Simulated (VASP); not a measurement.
Consider the following.

```
CsF6Sb
1.0
    3.91351     2.25947     2.67964
   -3.91351     2.25947     2.67964
    0.00000    -4.51894     2.67964
Cs Sb F
1 1 6
Cartesian
  0.00000   0.00000   4.01946
  0.00000   0.00000   0.00000
  2.41613  -1.91585   4.24616
 -2.41613   1.91585   3.79277
  0.45111   3.05035   4.24616
 -0.45111  -3.05035   3.79277
 -2.86724  -1.13450   4.24616
  2.86724   1.13450   3.79277
```

All values below come from LDA (Ceperley-Alder, Perdew-Zunger), VASP's LDA PAW potentials (set 64) (plane waves; VASP). Run with 400 eV cut-off, 5×5×5 Γ-centred mesh, Gaussian smearing of 0.010 eV, potentials Cs_sv Sb F.

At this cut-off the stress carries a Pulay error, which pulls relaxed volumes low.

Task: Give the force on each atom (eV/Å).

Result: 
```json
[
 {"atom": "Cs1", "Fx": "0.000", "Fy": "0.000", "Fz": "0.000"},
 {"atom": "Sb2", "Fx": "0.000", "Fy": "0.000", "Fz": "0.000"},
 {"atom": "F3", "Fx": "-0.064", "Fy": "0.040", "Fz": "-0.065"},
 {"atom": "F4", "Fx": "0.064", "Fy": "-0.040", "Fz": "0.065"},
 {"atom": "F5", "Fx": "-0.003", "Fy": "-0.075", "Fz": "-0.065"},
 {"atom": "F6", "Fx": "0.003", "Fy": "0.075", "Fz": "0.065"},
 {"atom": "F7", "Fx": "0.067", "Fy": "0.035", "Fz": "-0.065"},
 {"atom": "F8", "Fx": "-0.067", "Fy": "-0.035", "Fz": "0.065"}
]
```

Task: Give the stress tensor in GPa (positive for a compressed cell).

Result: 
```
-8.99   0.00   0.00
 0.00  -8.99   0.00
 0.00   0.00  -8.56
```
The pressure is its mean diagonal, -8.85 GPa.

The structure comes from a computed database's CsSbF6 entry (R-3); how it stands against other phases isn't given here. The cell was not relaxed at this level.
